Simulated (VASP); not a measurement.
# LaP (Pm-3m) in VASP: further runs

LaP is run at these levels: PBEsol; tasks: single point.

Program: VASP 6.6.1. These are calculated values, not measurements. Logs are shortened: lines on timing, memory, paths and dates and some standing lists are left out, and cuts for length are marked.

**1. The cell of the first run**

Symmetry: Pm-3m, No. 221, cubic system. The conventional cell has a = 3.382 Å, b = 3.382 Å, c = 3.382 Å, α = 90.00°, β = 90.00°, γ = 90.00°. Within 3.9 Å of La (site symmetry m-3m) lie 8 P at 2.93 Å and 6 La at 3.38 Å. P (site symmetry m-3m) has 8 La at 2.93 Å and 6 P at 3.38 Å within 3.9 Å.

**2. Single point, PBEsol**

File INCAR:

```
SYSTEM = LaP
PREC     = Accurate       ! precision mode
ENCUT    = 500            ! plane-wave cutoff, eV
EDIFF    = 1E-6           ! SCF threshold, eV
ISMEAR   = 0              ! smearing method
SIGMA    = 0.1            ! smearing width, eV
LREAL    = .FALSE.        ! projectors in reciprocal space
LASPH    = .TRUE.         ! aspherical terms in the spheres
NELM     = 200            ! most SCF steps
ALGO     = Normal         ! electronic algorithm
ISIF     = 2              ! what is computed and relaxed
LWAVE    = .FALSE.        ! write WAVECAR
LCHARG   = .FALSE.        ! write CHGCAR
GGA      = PS             ! functional
NBANDS   = 15             ! bands
GGA_COMPAT= .FALSE.      
LMAXMIX  = 6              ! l up to which the mixer works
```

File KPOINTS:

```
Automatic mesh
0
G
  12 12 12
  0 0 0
```

File POSCAR:

```
LaP
1.0
    3.3821009621      0.0000000000      0.0000000000
    0.0000000000      3.3821009621      0.0000000000
    0.0000000000      0.0000000000      3.3821009621
La P
1 1
Direct
    0.0000000000      0.0000000000      0.0000000000
    0.5000000000      0.5000000000      0.5000000000
```

Potentials or basis: VASP PAW PBE potentials, release 64 (La, P).

Command:

```console
> cat potpaw_PBE.64/La/POTCAR potpaw_PBE.64/P/POTCAR > POTCAR
> mpirun -np 1 vasp_std > vasp.out
```

OUTCAR:

```text
SYSTEM = LaP
   PREC = Accurate
   ENCUT = 500
   EDIFF = 1E-6
   ISMEAR = 0
   LREAL = .FALSE.
   LASPH = .TRUE.
   NELM = 200
   ISIF = 2
   GGA = PS

 ion  position               nearest neighbor table
   1  0.000  0.000  0.000-   2 2.93   2 2.93   2 2.93   2 2.93   2 2.93   2 2.93   2 2.93   2 2.93

   2  0.500  0.500  0.500-   1 2.93   1 2.93   1 2.93   1 2.93   1 2.93   1 2.93   1 2.93   1 2.93

  LATTYP: Found a simple cubic cell.
 ALAT       =     3.3821009621

  Lattice vectors:

 A1 = (   3.3821009621,   0.0000000000,   0.0000000000)
 A2 = (   0.0000000000,   3.3821009621,   0.0000000000)
 A3 = (   0.0000000000,   0.0000000000,   3.3821009621)

Analysis of symmetry for initial positions (statically):
=====================================================================
 Subroutine PRICEL returns:
 Original cell was already a primitive cell.

 Routine SETGRP: Setting up the symmetry group for a
 simple cubic supercell.

 Subroutine GETGRP returns: Found 48 space group operations
 (whereof 48 operations were pure point group operations)
 out of a pool of 48 trial point group operations.

The static configuration has the point symmetry O_h .

Analysis of symmetry for dynamics (positions and initial velocities):
=====================================================================
 Subroutine PRICEL returns:
 Original cell was already a primitive cell.

 Routine SETGRP: Setting up the symmetry group for a
 simple cubic supercell.

 Subroutine GETGRP returns: Found 48 space group operations
 (whereof 48 operations were pure point group operations)
 out of a pool of 48 trial point group operations.

The dynamic configuration has the point symmetry O_h .

 Subroutine INISYM returns: Found 48 space group operations
 (whereof 48 operations are pure point group operations),
 and found     1 'primitive' translations

----------------------------------------------------------------------------------------

                                     Primitive cell

  volume of cell :      38.6865

  direct lattice vectors                    reciprocal lattice vectors
     3.382100962  0.000000000  0.000000000     0.295674201  0.000000000  0.000000000
     0.000000000  3.382100962  0.000000000     0.000000000  0.295674201  0.000000000
     0.000000000  0.000000000  3.382100962     0.000000000  0.000000000  0.295674201

  length of vectors
     3.382100962  3.382100962  3.382100962     0.295674201  0.295674201  0.295674201

  position of ions in fractional coordinates (direct lattice)
     0.000000000  0.000000000  0.000000000
     0.500000000  0.500000000  0.500000000

  ion indices of the primitive-cell ions
   primitive index   ion index
                 1           1
                 2           2

----------------------------------------------------------------------------------------

 KPOINTS: Automatic mesh

Automatic generation of k-mesh.
 Grid dimensions read from file:
 generate k-points for:   12   12   12

 Generating k-lattice:

  Cartesian coordinates                     Fractional coordinates (reciprocal lattice)
     0.024639517  0.000000000  0.000000000     0.083333333  0.000000000  0.000000000
     0.000000000  0.024639517  0.000000000     0.000000000  0.083333333  0.000000000
     0.000000000  0.000000000  0.024639517     0.000000000  0.000000000  0.083333333

  Length of vectors
     0.024639517  0.024639517  0.024639517

  Shift w.r.t. Gamma in fractional coordinates (k-lattice)
     0.000000000  0.000000000  0.000000000

 Subroutine IBZKPT returns following result:
 ===========================================

 Found     84 irreducible k-points:

 Following reciprocal coordinates:
            Coordinates               Weight
  0.000000  0.000000  0.000000      1.000000
  0.083333  0.000000  0.000000      6.000000
  0.166667  0.000000  0.000000      6.000000
  0.250000  0.000000  0.000000      6.000000
  0.333333  0.000000  0.000000      6.000000
  0.416667  0.000000  0.000000      6.000000
[... 16 lines left out ...]
  0.333333  0.333333  0.000000     12.000000
  0.416667  0.333333  0.000000     24.000000
 [... further k-points ...]
   k-points           NKPTS =     84   k-points in BZ     NKDIM =     84   number of bands    NBANDS=     15
   number of dos      NEDOS =    301   number of ions     NIONS =      2
   total plane-waves  NPLWV =  21952
   dimension x,y,z NGX =    28 NGY =   28 NGZ =   28
   dimension x,y,z NGXF=    56 NGYF=   56 NGZF=   56
   ions per type =               1   1
   NGX,Y,Z   is equivalent  to a cutoff of  13.76, 13.76, 13.76 a.u.
   NGXF,Y,Z  is equivalent  to a cutoff of  27.53, 27.53, 27.53 a.u.
 SYSTEM =  LaP
   PREC   = accura    normal or accurate (medium, high low for compatibility)
   ISTART =      0    job   : 0-new  1-cont  2-samecut
   ICHARG =      2    charge: 1-file 2-atom 10-const
   ISPIN  =      1    spin polarized calculation?
   LNONCOLLINEAR =      F non collinear calculations
   LSORBIT =      F    spin-orbit coupling
   LASPH  =      T    aspherical Exc in radial PAW
   ENCUT  =  500.0 eV  36.75 Ry    6.06 a.u.   6.17  6.17  6.17*2*pi/ulx,y,z
   NELM   =    200;   NELMIN=  2; NELMDL= -5     # of ELM steps
   EDIFF  = 0.1E-05   stopping-criterion for ELM
   LREAL  =      F    real-space projection
   EDIFFG = 0.1E-04   stopping-criterion for IOM
   NSW    =      0    number of steps for IOM
   IBRION =     -1    ionic relax: 0-MD 1-quasi-New 2-CG
   NFREE  =      0    steps in history (QN), initial steepest desc. (CG)
   ISIF   =      2    stress and relaxation
   ISYM   =      2    0-nonsym 1-usesym 2-fastsym
   POTIM  = 0.5000    time-step for ionic-motion
   TEBEG  =    0.0;   TEEND  =   0.0 temperature during run
   PSTRESS=    0.0 pullay stress
   NELECT =      16.0000    total number of electrons
   NUPDOWN=      -1.0000    fix difference up-down
   EMIN   =  10.00;   EMAX   =-10.00  energy-range for DOS
   EFERMI =   0.00;   METHOD = LEGACY
   ISMEAR =     0;   SIGMA  =   0.10  broadening in eV -4-tet -1-fermi 0-gaus
   EFERMI_NEDOS =   21; number of points for ismear=-14 and -15
   IALGO  =     38    algorithm
   IMIX   =      4    mixing-type and parameters
     AMIX     =   0.40;   BMIX     =  1.00
     AMIX_MAG =   1.60;   BMIX_MAG =  1.00
  volume/ion in A,a.u.               =      19.34       130.53
  Fermi-wavevector in a.u.,A,eV,Ry     =   1.219724  2.304944 20.241752  1.487727
  Thomas-Fermi vector in A             =   2.354966
   LORBIT       =      0    0 simple, 1 ext, 2 COOP (PROOUT), +10 PAW based schemes
   GGA     = PS    functional components
   LHFCALC =     F    Hartree Fock is set to
   AEXX    =    0.0000 exact exchange contribution
   IVDW    =     0    specifies the selected vdW correction
   LEPSILON=     F    determine dielectric tensor
   LRPA    =     F    only Hartree local field effects (RPA)
 non-spin polarized calculation
 Gauss-broadening in eV      SIGMA  =   0.10
  energy-cutoff  :      500.00
  volume of cell :       38.69
 maximum number of plane-waves:      1021
 NGX is ok and might be reduce to    28
   NGX = 13   NGY = 13   NGZ = 13

 number of electron      16.0000001 magnetization

 Free energy of the ion-electron system (eV)
  ---------------------------------------------------
  ext. energy  EPLUGINS =         0.00000000
  ---------------------------------------------------
  free energy    TOTEN  =       -13.16380446 eV

  energy without entropy =      -13.15844453  energy(sigma->0) =      -13.16112450

 E-fermi :  10.9168     XC(G=0): -11.5074

 val. band max:       10.8733714499   @ k =   0.1667   0.1667   0.0000
 cond. band min:      10.9297136640   @ k =   0.5000   0.1667   0.1667
 fundamental gap:      0.0563422141
 Fermi energy:        10.9168108522

 k-point     1 :       0.0000    0.0000    0.0000
  band No.  band energies     occupation
      1     -21.0852      2.00000
      2      -4.1112      2.00000
      3      -4.1112      2.00000
      4      -4.1112      2.00000
      5       0.2702      2.00000
      6       9.5104      2.00000
      7       9.5104      2.00000
      8      11.4999      0.00000
      9      11.4999      0.00000
     10      11.4999      0.00000
     11      14.0632      0.00000
     12      14.0632      0.00000
     13      14.0632      0.00000
     14      14.5790      0.00000
     15      15.4410      0.00000

 k-point     2 :       0.0833    0.0000    0.0000
  band No.  band energies     occupation
      1     -21.0696      2.00000
      2      -4.3298      2.00000
      3      -4.0940      2.00000
      4      -4.0940      2.00000
      5       0.4662      2.00000
      6       9.5365      2.00000
      7       9.5745      2.00000
      8      11.3831      0.00000
      9      11.3831      0.00000
     10      11.4048      0.00000
     11      14.0165      0.00000
     12      14.0509      0.00000
     13      14.0509      0.00000
     14      14.5511      0.00000
     15      15.2452      0.00000

 k-point     3 :       0.1667    0.0000    0.0000
  band No.  band energies     occupation
      1     -21.0265      2.00000
      2      -4.8530      2.00000
      3      -4.0466      2.00000
      4      -4.0466      2.00000
      5       0.9478      2.00000
      6       9.2200      2.00000
      7       9.7628      2.00000
      8      11.0612      0.04113
      9      11.0612      0.04113
     10      11.6340      0.00000
     11      13.8716      0.00000
     12      14.0272      0.00000
     13      14.0272      0.00000
     14      14.4821      0.00000
     15      14.9874      0.00000
[... 343 lines left out ...]
 k-point    23 :       0.3333    0.3333    0.0000
  band No.  band energies     occupation
      1     -20.7360      2.00000
      2      -5.6329      2.00000
      3      -5.4037      2.00000
      4      -3.7412      2.00000
      5       1.8710      2.00000
      6       7.8838      2.00000
      7       9.5415      2.00000
      8      10.6571      1.99976
      9      12.0709      0.00000
     10      13.5607      0.00000
     11      13.6411      0.00000
     12      13.6966      0.00000
     13      14.1277      0.00000
     14      14.4240      0.00000
     15      14.4973      0.00000

 k-point    24 :       0.4167    0.3333    0.0000
  band No.  band energies     occupation
      1     -20.6931      2.00000
      2      -5.8509      2.00000
      3      -5.3824      2.00000
      4      -3.6977      2.00000
      5       1.6791      2.00000
      6       8.1802      2.00000
      7       9.3805      2.00000
      8      10.7390      1.98811
      9      11.9268      0.00000
     10      13.6299      0.00000
     11      13.7118      0.00000
     12      13.9444      0.00000
     13      13.9875      0.00000
     14      14.4006      0.00000
     15      14.5842      0.00000

 [... further k-points ...]
[... 5 lines left out ...]
  --------------------------------------------------------------------------------------
  -------------------------------------------------------------------------------------
  Total        4.8280978      4.8280978      4.8280978      0.0000000     -0.0000000      0.0000000
  in kB      199.9525439    199.9525439    199.9525439      0.0000000     -0.0000000      0.0000000
  external PRESSURE =     199.9525439 kB  Pullay stress =       0.0000000 kB

 VOLUME and BASIS-vectors are now :
 -----------------------------------------------------------------------------
  energy-cutoff  :      500.00
  volume of cell :       38.69
      direct lattice vectors                 reciprocal lattice vectors
     3.382100962  0.000000000  0.000000000     0.295674201  0.000000000  0.000000000
     0.000000000  3.382100962  0.000000000     0.000000000  0.295674201  0.000000000
     0.000000000  0.000000000  3.382100962     0.000000000  0.000000000  0.295674201

 POSITION                                       TOTAL-FORCE (eV/Angst)
 -----------------------------------------------------------------------------------
      0.00000      0.00000      0.00000         0.000000      0.000000      0.000000
      1.69105      1.69105      1.69105         0.000000      0.000000      0.000000
 -----------------------------------------------------------------------------------
    total drift:                               -0.000000      0.000000      0.000000

  FREE ENERGIE OF THE ION-ELECTRON SYSTEM (eV)
  ---------------------------------------------------
  free  energy   TOTEN  =       -13.1638044619 eV

  energy  without entropy=      -13.1584445343  energy(sigma->0) =      -13.16112450
```

Run time: 52 s. Hardware: 1 thread of Intel Xeon 8481C, shared host; peak memory 0.21 GiB.

What came out:

- Free energy: -13.1638 eV
- Pressure: 20.0 GPa
- Band gap on the k mesh: zero (bands 8 and 9 overlap by 1.06 eV)

Caveat: the cell stands under pressure; the PAW data sets were made with another functional, which shifts forces and pressure a little; spin-orbit coupling is left out, which moves the levels of the heavy elements.

**3. Single point, PBEsol**

This run uses another cell than the first one, of 21.90 Å³/atom.

File INCAR:

```
SYSTEM = LaP
  PREC = Accurate
  ENCUT = 500
  EDIFF = 1E-6
  ISMEAR = 0
  SIGMA = 0.1
  LREAL = .FALSE.
  LASPH = .TRUE.
  NELM = 200
  ALGO = Normal
  ISIF = 2
  LWAVE = .FALSE.
  LCHARG = .TRUE.
  GGA = PS
  LELF = .TRUE.
  LVHAR = .TRUE.
  NBANDS = 15
  GGA_COMPAT = .FALSE.
  LMAXMIX = 6
```

File KPOINTS:

```
regular mesh
0
G
  12 12 12
  0 0 0
```

File POSCAR:

```
LaP
1.0
    3.5251661790      0.0000000000      0.0000000000
    0.0000000000      3.5251661790      0.0000000000
    0.0000000000      0.0000000000      3.5251661790
La P
1 1
Direct
    0.0000000000      0.0000000000      0.0000000000
    0.5000000000      0.5000000000      0.5000000000
```

Potentials or basis: VASP PAW PBE potentials, release 64 (La, P).

Command:

```console
> cat potpaw_PBE.64/La/POTCAR potpaw_PBE.64/P/POTCAR > POTCAR
> mpirun -np 1 vasp_std > vasp.out
```

Run time: 41 s. Hardware: 1 thread of Intel Xeon 8481C, shared host; peak memory 0.21 GiB.

The run converged. Its results:

```
Free energy            : -13.5391 eV
Pressure               : 4.8 GPa
Band gap on the k mesh : zero (bands 8 and 9 overlap by 0.68 eV)
```

Levels at points of the mesh, in eV from the Fermi level:
| k point | band 5 | band 6 | band 7 | band 8 | band 9 | band 10 | band 11 | band 12 |
| --- | --- | --- | --- | --- | --- | --- | --- | --- |
| (0.00, 0.00, 0.00) | -10.32 | -1.05 | -1.05 | 0.37 | 0.37 | 0.37 | 2.74 | 2.74 |
| (0.50, 0.00, 0.00) | -8.24 | -4.30 | -0.95 | -0.95 | 0.20 | 1.81 | 2.59 | 2.73 |
| (0.50, 0.50, 0.00) | -9.35 | -1.69 | -1.69 | 0.10 | 0.39 | 2.43 | 2.43 | 2.70 |
| (0.50, 0.50, 0.50) | -8.02 | -4.34 | -4.34 | -4.34 | 2.81 | 2.81 | 2.81 | 3.19 |

Caveat: the cell stands under pressure; the PAW data sets were made with another functional, which shifts forces and pressure a little; spin-orbit coupling is left out, which moves the levels of the heavy elements.

**4. Single point, PBEsol**

This run uses another cell than the first one, of 23.11 Å³/atom.

File INCAR:

```
SYSTEM = LaP
PREC = Accurate
ENCUT = 500
EDIFF = 1E-6
ISMEAR = 0
SIGMA = 0.1
LREAL = .False.
LASPH = .True.
NELM = 200
ALGO = Normal
ISIF = 2
LWAVE = .False.
LCHARG = .False.
GGA = PS
NBANDS = 15
GGA_COMPAT = .False.
LMAXMIX = 6
```

File KPOINTS:

```
Automatic mesh
0
Gamma
  12 12 12
  0 0 0
```

File POSCAR:

```
LaP
1.0
    3.5889106466      0.0000000000      0.0000000000
    0.0000000000      3.5889106466      0.0000000000
    0.0000000000      0.0000000000      3.5889106466
La P
1 1
Direct
    0.0000000000      0.0000000000      0.0000000000
    0.5000000000      0.5000000000      0.5000000000
```

Command:

```console
> cat potpaw_PBE.64/La/POTCAR potpaw_PBE.64/P/POTCAR > POTCAR
> mpirun -np 1 vasp_std > vasp.out
```

Run time: 52 s. Hardware: 1 thread of Intel Xeon 8481C, shared host; peak memory 0.21 GiB.

The run converged. Its results:

```yaml
Free_energy: -13.5738 eV
Pressure: 0.0 GPa
Band_gap_on_the_k_mesh: zero (bands 8 and 9 overlap by 0.61 eV)
```

Levels at points of the mesh, in eV from the Fermi level:
| k point | band 5 | band 6 | band 7 | band 8 | band 9 | band 10 | band 11 | band 12 |
| --- | --- | --- | --- | --- | --- | --- | --- | --- |
| (0.00, 0.00, 0.00) | -10.17 | -0.92 | -0.92 | 0.29 | 0.29 | 0.29 | 2.56 | 2.56 |
| (0.50, 0.00, 0.00) | -8.33 | -4.17 | -0.89 | -0.89 | 0.24 | 1.77 | 2.41 | 2.55 |
| (0.50, 0.50, 0.00) | -9.19 | -1.73 | -1.73 | 0.08 | 0.37 | 2.38 | 2.38 | 2.51 |
| (0.50, 0.50, 0.50) | -8.01 | -4.10 | -4.10 | -4.10 | 2.60 | 2.60 | 2.60 | 2.95 |

Caveat: the PAW data sets were made with another functional, which shifts forces and pressure a little; spin-orbit coupling is left out, which moves the levels of the heavy elements.

**5. The runs side by side**

| cell | gap on the mesh (eV) | pressure (GPa) |
| --- | --- | --- |
| a = 3.382 Å, 2 atoms | none | 20.0 |
| a = 3.525 Å, 2 atoms | none | 4.8 |
| a = 3.589 Å, 2 atoms | none | 0.0 |

Alike in all rows: task single point; level PBEsol; potentials or basis VASP PAW PBE potentials, release 64 (La, P); no spin polarisation; k mesh 12 × 12 × 12; cutoff (eV) 500; smearing gaussian 0.1 eV.

Caveats: the PAW data sets were made with another functional, which shifts forces and pressure a little; spin-orbit coupling is left out, which moves the levels of the heavy elements; the cell stands under pressure (at least some runs).

Total energies depend on the potentials used, so only differences within one code and one set of settings carry meaning.

The gap in the log of VASP goes by the Fermi energy; the results here count the filled bands.